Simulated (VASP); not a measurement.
Calculation: PBE GGA, VASP's PBE PAW potentials (set 64) (plane waves; VASP).

VASP ran on this input.

**KPOINTS**
```
Regular mesh
0
G
9 5 1
0 0 0
```

### POSCAR
```
IrO2(110) slab
1.0
  3.1867902442   0.0000000000   0.0000000000
  0.0000000000   6.4246244315   0.0000000000
  0.0000000000   0.0000000000  31.2045466635
O Ir
20 10
Cartesian
  0.0000000000   3.2123122157   7.9720342571
  0.0000000000   0.0000000000  11.1534319460
  1.5933951221   5.1924888377   9.1565172185
  1.5933951221   1.2321355938   9.1565172185
  0.0000000000   3.2123122157  10.4157075435
  0.0000000000   3.2123122157  14.3719918379
  1.5933951221   1.9816022847  12.3891211847
  1.5933951221   4.4430221468  12.3891211847
  0.0000000000   0.0000000000  13.6306328609
  0.0000000000   0.0000000000  17.5739138026
  1.5933951221   5.1935784470  15.6022733318
  1.5933951221   1.2310459845  15.6022733318
  0.0000000000   3.2123122157  16.8325548256
  0.0000000000   3.2123122157  20.7888391200
  1.5933951221   1.9816022847  18.8154254788
  1.5933951221   4.4430221468  18.8154254788
  0.0000000000   0.0000000000  20.0511147175
  1.5933951221   5.1924888377  22.0480294450
  1.5933951221   1.2321355938  22.0480294450
  0.0000000000   3.2123122157  23.2325124064
  0.0000000000   0.0000000000   9.2280031652
  1.5933951221   3.2123122157   9.1487969952
  0.0000000000   3.2123122157  12.3823666017
  1.5933951221   0.0000000000  12.3800720409
  0.0000000000   0.0000000000  15.6022733318
  1.5933951221   3.2123122157  15.6022733318
  0.0000000000   3.2123122157  18.8221800618
  1.5933951221   0.0000000000  18.8244746226
  0.0000000000   0.0000000000  21.9765434983
  1.5933951221   3.2123122157  22.0557496683
```

### INCAR
```
! general
SYSTEM  = IrO2(110) slab
PREC    = Normal
ENCUT   = 450   ! plane-wave cut-off (eV)
LREAL   = Auto
LASPH   = T

! electronic loop
EDIFF   = 1E-5
NELM    = 100
NELMIN  = 4
ALGO    = Normal   ! blocked Davidson
LMAXMIX = 6   ! l cut-off of mixed one-centre charges

! smearing
ISMEAR  = 1
SIGMA   = 0.1

! functional
GGA     = PE   ! PBE

! ions
IBRION  = 2   ! conjugate gradients
NSW     = 120
ISIF    = 2   ! forces and stress, cell fixed
EDIFFG  = -0.03   ! ionic stop

! output
LWAVE   = T
LCHARG  = F

! other
LDIPOL  = T
IDIPOL  = 3
DIPOL   = 0.5 0.5 0.5
```

POTCAR, in this order: O Ir (PBE.64 set). Program: vasp_std.

Output

File OUTCAR:
```
 ion  position               nearest neighbor table
   1  0.000  0.500  0.255-  22 1.98  22 1.98
   2  0.000  0.000  0.357-  21 1.93  24 2.01  24 2.01
   3  0.500  0.808  0.293-  22 1.98  21 2.02  21 2.02
   4  0.500  0.192  0.293-  22 1.98  21 2.02  21 2.02
   5  0.000  0.500  0.334-  23 1.97  22 2.04  22 2.04
   6  0.000  0.500  0.461-  23 1.99  26 2.01  26 2.01
   7  0.500  0.308  0.397-  24 1.98  23 2.01  23 2.01
   8  0.500  0.692  0.397-  24 1.98  23 2.01  23 2.01
   9  0.000  0.000  0.437-  25 1.97  24 2.03  24 2.03
  10  0.000  0.000  0.563-  25 1.97  28 2.03  28 2.03
  11  0.500  0.808  0.500-  26 1.98  25 2.01  25 2.01
  12  0.500  0.192  0.500-  26 1.98  25 2.01  25 2.01
  13  0.000  0.500  0.539-  27 1.99  26 2.01  26 2.01
  14  0.000  0.500  0.666-  27 1.97  30 2.04  30 2.04
  15  0.500  0.308  0.603-  28 1.98  27 2.01  27 2.01
  16  0.500  0.692  0.603-  28 1.98  27 2.01  27 2.01
  17  0.000  0.000  0.643-  29 1.93  28 2.01  28 2.01
  18  0.500  0.808  0.707-  30 1.98  29 2.02  29 2.02
  19  0.500  0.192  0.707-  30 1.98  29 2.02  29 2.02
  20  0.000  0.500  0.745-  30 1.98  30 1.98
  21  0.000  0.000  0.296-   2 1.93   3 2.02   4 2.02   3 2.02   4 2.02
  22  0.500  0.500  0.293-   3 1.98   4 1.98   1 1.98   1 1.98   5 2.04   5 2.04
  23  0.000  0.500  0.397-   5 1.97   6 1.99   7 2.01   8 2.01   7 2.01   8 2.01
  24  0.500  0.000  0.397-   7 1.98   8 1.98   2 2.01   2 2.01   9 2.03   9 2.03
  25  0.000  0.000  0.500-   9 1.97  10 1.97  11 2.01  12 2.01  11 2.01  12 2.01
  26  0.500  0.500  0.500-  11 1.98  12 1.98   6 2.01  13 2.01   6 2.01  13 2.01
  27  0.000  0.500  0.603-  14 1.97  13 1.99  15 2.01  16 2.01  15 2.01  16 2.01
  28  0.500  0.000  0.603-  15 1.98  16 1.98  17 2.01  17 2.01  10 2.03  10 2.03
  29  0.000  0.000  0.704-  17 1.93  18 2.02  19 2.02  18 2.02  19 2.02
  30  0.500  0.500  0.707-  18 1.98  19 1.98  20 1.98  20 1.98  14 2.04  14 2.04
  LATTYP: Found a simple orthorhombic cell.
 ALAT       =     3.1867902442
 B/A-ratio  =     2.0160173526
 C/A-ratio  =     9.7918420330
 Subroutine PRICEL returns:
 Original cell was already a primitive cell.
 Subroutine GETGRP returns: Found  8 space group operations
The static configuration has the point symmetry D_2h.
The dynamic configuration has the point symmetry D_2h.
...
```

**OSZICAR**
```
...
DAV:  10    -0.207723950077E+03    0.11132E-04   -0.15175E-05  2380   0.195E-02    0.458E-02
DAV:  11    -0.207723943060E+03    0.70173E-05   -0.63243E-05  4132   0.263E-02
   6 F= -.20772394E+03 E0= -.20772223E+03  d E =-.458559E-02
       N       E                     dE             d eps       ncg     rms          rms(c)
DAV:   1    -0.207723938544E+03    0.11533E-04   -0.39187E-03  3848   0.196E-01    0.179E-02
DAV:   2    -0.207723951618E+03   -0.13074E-04   -0.11326E-04  4274   0.393E-02    0.335E-02
DAV:   3    -0.207723949179E+03    0.24393E-05   -0.17773E-05  2382   0.207E-02    0.226E-02
DAV:   4    -0.207723948905E+03    0.27437E-06   -0.85090E-06  2070   0.141E-02
   7 F= -.20772395E+03 E0= -.20772223E+03  d E =-.459143E-02
       N       E                     dE             d eps       ncg     rms          rms(c)
DAV:   1    -0.207723922668E+03    0.26511E-04   -0.67643E-01  3780   0.225E+00    0.282E-01
DAV:   2    -0.207727825655E+03   -0.39030E-02   -0.25093E-02  5356   0.610E-01    0.792E-01
DAV:   3    -0.207725445920E+03    0.23797E-02   -0.56241E-03  5186   0.343E-01    0.418E-01
DAV:   4    -0.207726536328E+03   -0.10904E-02   -0.51114E-03  6418   0.285E-01    0.620E-01
DAV:   5    -0.207725722570E+03    0.81376E-03   -0.10725E-03  5784   0.138E-01    0.454E-01
DAV:   6    -0.207725239533E+03    0.48304E-03   -0.20355E-03  5800   0.191E-01    0.244E-01
DAV:   7    -0.207724955456E+03    0.28408E-03   -0.94466E-04  5952   0.152E-01    0.928E-02
DAV:   8    -0.207724938641E+03    0.16815E-04   -0.23954E-04  5800   0.670E-02    0.530E-02
DAV:   9    -0.207724922673E+03    0.15967E-04   -0.37586E-05  3494   0.258E-02    0.348E-02
DAV:  10    -0.207724916444E+03    0.62297E-05   -0.21691E-05  2302   0.225E-02
   8 F= -.20772492E+03 E0= -.20772314E+03  d E =-.967539E-03
       N       E                     dE             d eps       ncg     rms          rms(c)
DAV:   1    -0.207724916093E+03    0.65802E-05   -0.13830E-02  3792   0.323E-01    0.420E-02
DAV:   2    -0.207725085469E+03   -0.16938E-03   -0.84784E-04  5432   0.112E-01    0.170E-01
DAV:   3    -0.207724946407E+03    0.13906E-03   -0.29526E-04  4788   0.766E-02    0.693E-02
DAV:   4    -0.207724953904E+03   -0.74977E-05   -0.27938E-05  2514   0.242E-02
   9 F= -.20772495E+03 E0= -.20772323E+03  d E =-.100500E-02
       N       E                     dE             d eps       ncg     rms          rms(c)
DAV:   1    -0.207725080369E+03   -0.13396E-03   -0.35346E-01  3780   0.179E+00    0.150E-01
DAV:   2    -0.207726606589E+03   -0.15262E-02   -0.11168E-02  5104   0.391E-01    0.370E-01
DAV:   3    -0.207726052915E+03    0.55367E-03   -0.59346E-03  5776   0.323E-01    0.240E-01
DAV:   4    -0.207725751242E+03    0.30167E-03   -0.11730E-03  6026   0.140E-01    0.994E-02
DAV:   5    -0.207725731178E+03    0.20064E-04   -0.15576E-04  5246   0.530E-02    0.622E-02
DAV:   6    -0.207725741344E+03   -0.10166E-04   -0.98415E-05  4422   0.474E-02    0.692E-02
DAV:   7    -0.207725740689E+03    0.65516E-06   -0.10602E-04  4072   0.507E-02    0.481E-02
DAV:   8    -0.207725723305E+03    0.17384E-04   -0.42660E-05  3030   0.377E-02    0.136E-02
DAV:   9    -0.207725724007E+03   -0.70180E-06   -0.13605E-05  2224   0.163E-02
  10 F= -.20772572E+03 E0= -.20772403E+03  d E =-.770103E-03
       N       E                     dE             d eps       ncg     rms          rms(c)
DAV:   1    -0.207722962504E+03    0.27608E-02   -0.18803E+00  3780   0.412E+00    0.308E-01
DAV:   2    -0.207727608659E+03   -0.46462E-02   -0.47576E-02  4740   0.695E-01    0.387E-01
DAV:   3    -0.207726861139E+03    0.74752E-03   -0.51109E-03  5610   0.334E-01    0.277E-01
DAV:   4    -0.207726847506E+03    0.13633E-04   -0.25936E-03  5890   0.213E-01    0.241E-01
DAV:   5    -0.207726753606E+03    0.93900E-04   -0.23576E-03  6040   0.204E-01    0.207E-01
DAV:   6    -0.207726632369E+03    0.12124E-03   -0.96491E-04  5778   0.140E-01    0.133E-01
DAV:   7    -0.207726632486E+03   -0.11623E-06   -0.62668E-04  5704   0.115E-01    0.107E-01
DAV:   8    -0.207726555898E+03    0.76587E-04   -0.24611E-04  5676   0.775E-02    0.230E-02
DAV:   9    -0.207726557856E+03   -0.19580E-05   -0.41001E-05  3414   0.288E-02
  11 F= -.20772656E+03 E0= -.20772502E+03  d E =-.160395E-02
       N       E                     dE             d eps       ncg     rms          rms(c)
DAV:   1    -0.207726807329E+03   -0.25143E-03   -0.82920E-02  3780   0.812E-01    0.709E-02
DAV:   2    -0.207727062406E+03   -0.25508E-03   -0.23611E-03  5042   0.159E-01    0.126E-01
DAV:   3    -0.207726994668E+03    0.67739E-04   -0.49188E-04  5504   0.955E-02    0.807E-02
DAV:   4    -0.207726992459E+03    0.22094E-05   -0.42807E-04  4736   0.881E-02    0.913E-02
DAV:   5    -0.207726957868E+03    0.34590E-04   -0.87878E-05  3040   0.396E-02    0.439E-02
DAV:   6    -0.207726959164E+03   -0.12960E-05   -0.27377E-05  2782   0.242E-02
  12 F= -.20772696E+03 E0= -.20772542E+03  d E =-.401308E-03
       N       E                     dE             d eps       ncg     rms          rms(c)
DAV:   1    -0.207726441372E+03    0.51650E-03   -0.61490E-01  3780   0.221E+00    0.182E-01
DAV:   2    -0.207728271398E+03   -0.18300E-02   -0.16563E-02  5046   0.424E-01    0.345E-01
DAV:   3    -0.207727804167E+03    0.46723E-03   -0.38680E-03  5552   0.269E-01    0.225E-01
DAV:   4    -0.207727684221E+03    0.11995E-03   -0.30899E-03  6114   0.223E-01    0.217E-01
DAV:   5    -0.207727524285E+03    0.15994E-03   -0.44987E-04  5504   0.869E-02    0.127E-01
DAV:   6    -0.207727513209E+03    0.11077E-04   -0.22394E-04  5498   0.658E-02    0.104E-01
DAV:   7    -0.207727493668E+03    0.19541E-04   -0.24660E-04  5240   0.712E-02    0.696E-02
DAV:   8    -0.207727469234E+03    0.24435E-04   -0.83175E-05  3646   0.462E-02    0.172E-02
DAV:   9    -0.207727470215E+03   -0.98188E-06   -0.15003E-05  2442   0.201E-02
  13 F= -.20772747E+03 E0= -.20772593E+03  d E =-.912359E-03
       N       E                     dE             d eps       ncg     rms          rms(c)
DAV:   1    -0.207727467629E+03    0.16049E-05   -0.28701E-03  3780   0.152E-01    0.193E-02
DAV:   2    -0.207727488191E+03   -0.20562E-04   -0.13317E-04  4598   0.462E-02    0.492E-02
DAV:   3    -0.207727478430E+03    0.97607E-05   -0.10375E-04  2440   0.454E-02    0.344E-02
DAV:   4    -0.207727472979E+03    0.54506E-05   -0.15048E-05  2388   0.191E-02
  14 F= -.20772747E+03 E0= -.20772594E+03  d E =-.915123E-03
       N       E                     dE             d eps       ncg     rms          rms(c)
DAV:   1    -0.207727570018E+03   -0.91588E-04   -0.11714E-02  3780   0.337E-01    0.281E-02
DAV:   2    -0.207727599161E+03   -0.29143E-04   -0.29369E-04  4968   0.631E-02    0.325E-02
DAV:   3    -0.207727598563E+03    0.59791E-06   -0.37264E-05  2564   0.290E-02    0.356E-02
DAV:   4    -0.207727596092E+03    0.24709E-05   -0.26835E-05  2256   0.237E-02
  15 F= -.20772760E+03 E0= -.20772602E+03  d E =-.123113E-03
       N       E                     dE             d eps       ncg     rms          rms(c)
DAV:   1    -0.207727591911E+03    0.66518E-05   -0.10496E-01  3780   0.101E+00    0.845E-02
DAV:   2    -0.207727845683E+03   -0.25377E-03   -0.25729E-03  4834   0.185E-01    0.963E-02
DAV:   3    -0.207727851462E+03   -0.57795E-05   -0.32343E-04  5218   0.791E-02    0.103E-01
DAV:   4    -0.207727836524E+03    0.14938E-04   -0.27147E-04  3146   0.692E-02    0.724E-02
DAV:   5    -0.207727854283E+03   -0.17759E-04   -0.28360E-04  3464   0.742E-02    0.923E-02
DAV:   6    -0.207727831590E+03    0.22693E-04   -0.12682E-04  4576   0.520E-02    0.538E-02
DAV:   7    -0.207727818593E+03    0.12997E-04   -0.52509E-05  2794   0.348E-02    0.229E-02
DAV:   8    -0.207727816487E+03    0.21059E-05   -0.18796E-05  2592   0.210E-02
  16 F= -.20772782E+03 E0= -.20772616E+03  d E =-.343508E-03
```

### OUTCAR
```
------------------------ aborting loop because EDIFF is reached ----------------------------------------
  FORCE on cell =-STRESS in cart. coord.  units (eV):
  Direction    XX          YY          ZZ          XY          YZ          ZX
  --------------------------------------------------------------------------------------
  Total       -6.0825168     -5.7520019     -2.3351801      0.0000000      0.0000000      0.0000000
  in kB      -15.2536858    -14.4248233     -5.8561455      0.0000000      0.0000000      0.0000000
  external PRESSURE =     -11.8448849 kB  Pullay stress =       0.0000000 kB
  volume of cell :      638.88
      direct lattice vectors                 reciprocal lattice vectors
     3.186790244  0.000000000  0.000000000     0.313795363  0.000000000  0.000000000
     0.000000000  6.424624431  0.000000000     0.000000000  0.155651122  0.000000000
     0.000000000  0.000000000 31.204546664     0.000000000  0.000000000  0.032046612
 POSITION                                       TOTAL-FORCE (eV/Angst)
 -----------------------------------------------------------------------------------
      0.00000      3.21231      7.95818         0.000000      0.000000     -0.000901
      3.18679      0.00000     11.19129         0.000000      0.000000     -0.009819
      1.59340      5.20456      9.09991         0.000000     -0.004956      0.000244
      1.59340      1.22007      9.09991         0.000000      0.004956      0.000244
      3.18679      3.21231     10.38700         0.000000      0.000000      0.001233
      3.18679      3.21231     14.36400         0.000000      0.000000     -0.000711
      1.59340      1.98166     12.38074         0.000000      0.004377     -0.015827
      1.59340      4.44297     12.38074         0.000000     -0.004377     -0.015827
      0.00000      0.00000     13.63914         0.000000      0.000000     -0.014655
      3.18679      0.00000     17.56541         0.000000      0.000000      0.014655
      1.59340      5.19298     15.60227         0.000000      0.009489     -0.000000
      1.59340      1.23164     15.60227         0.000000     -0.009489     -0.000000
      3.18679      3.21231     16.84055         0.000000      0.000000      0.000711
      3.18679      3.21231     20.81755         0.000000      0.000000     -0.001233
      1.59340      1.98166     18.82380         0.000000      0.004377      0.015827
      1.59340      4.44297     18.82380         0.000000     -0.004377      0.015827
      0.00000      0.00000     20.01326        -0.000000      0.000000      0.009819
      1.59340      5.20456     22.10463         0.000000     -0.004956     -0.000244
      1.59340      1.22007     22.10463         0.000000      0.004956     -0.000244
      3.18679      3.21231     23.24637         0.000000      0.000000      0.000901
      0.00000      0.00000      9.24036        -0.000000      0.000000     -0.020897
      1.59340      3.21231      9.13666         0.000000      0.000000      0.001482
      0.00000      3.21231     12.37181         0.000000      0.000000     -0.014463
      1.59340      0.00000     12.40890         0.000000      0.000000     -0.019118
      3.18679      0.00000     15.60227         0.000000      0.000000     -0.000000
      1.59340      3.21231     15.60227         0.000000      0.000000     -0.000000
      3.18679      3.21231     18.83273        -0.000000      0.000000      0.014463
      1.59340      0.00000     18.79565         0.000000      0.000000      0.019118
      3.18679      0.00000     21.96419         0.000000      0.000000      0.020897
      1.59340      3.21231     22.06788         0.000000      0.000000     -0.001482
 -----------------------------------------------------------------------------------
    total drift:                                0.000000      0.000000      0.000000
  FREE ENERGIE OF THE ION-ELECTRON SYSTEM (eV)
  ---------------------------------------------------
  free  energy   TOTEN  =      -207.7278164873 eV

  energy  without entropy=     -207.7228476603  energy(sigma->0) =     -207.72616021

 reached required accuracy - stopping structural energy minimisation
```
(Selected blocks of OUTCAR.)

File CONTCAR:
```
IrO2(110) slab
   1.00000000000000
     3.1867902442000000    0.0000000000000000    0.0000000000000000
     0.0000000000000000    6.4246244314999998    0.0000000000000000
     0.0000000000000000    0.0000000000000000   31.2045466635000004
  O               Ir
    20    10
Direct
     0.0000000000000000    0.5000000000000000    0.2550325758709302
     1.0000000000000000    0.0000000000000000    0.3586428966687370
     0.5000000000000000    0.8100949423715693    0.2916213554673201
     0.5000000000000000    0.1899050576284306    0.2916213554673201
     1.0000000000000000    0.5000000000000000    0.3328680264108160
     1.0000000000000000    0.5000000000000000    0.4603175427209328
     0.5000000000000000    0.3084474252302268    0.3967609287380762
     0.5000000000000000    0.6915525747697734    0.3967609287380762
     0.0000000000000000    0.0000000000000000    0.4370882383972839
     1.0000000000000000    0.0000000000000000    0.5629117616027161
     0.5000000000000000    0.8082933813673712    0.5000000000000000
     0.5000000000000000    0.1917066186326289    0.5000000000000000
     1.0000000000000000    0.5000000000000000    0.5396824572790672
     1.0000000000000000    0.5000000000000000    0.6671319735891840
     0.5000000000000000    0.3084474252302268    0.6032390712619240
     0.5000000000000000    0.6915525747697734    0.6032390712619240
     0.0000000000000000    0.0000000000000000    0.6413571033312629
     0.5000000000000000    0.8100949423715693    0.7083786445326797
     0.5000000000000000    0.1899050576284306    0.7083786445326797
     1.0000000000000000    0.5000000000000000    0.7449674241290701
     0.0000000000000000    0.0000000000000000    0.2961221038489798
     0.5000000000000000    0.5000000000000000    0.2927991424886750
     0.0000000000000000    0.5000000000000000    0.3964747366003236
     0.5000000000000000    0.0000000000000000    0.3976630637262735
     1.0000000000000000    0.0000000000000000    0.5000000000000000
     0.5000000000000000    0.5000000000000000    0.5000000000000000
     1.0000000000000000    0.5000000000000000    0.6035252633996765
     0.5000000000000000    0.0000000000000000    0.6023369362737265
     1.0000000000000000    0.0000000000000000    0.7038778961510200
     0.5000000000000000    0.5000000000000000    0.7072008575113251
```

At this cut-off the stress carries a Pulay error, which pulls relaxed volumes low.

The cell is a thin slab with vacuum, built from IrO2 (rutile): (110) face.
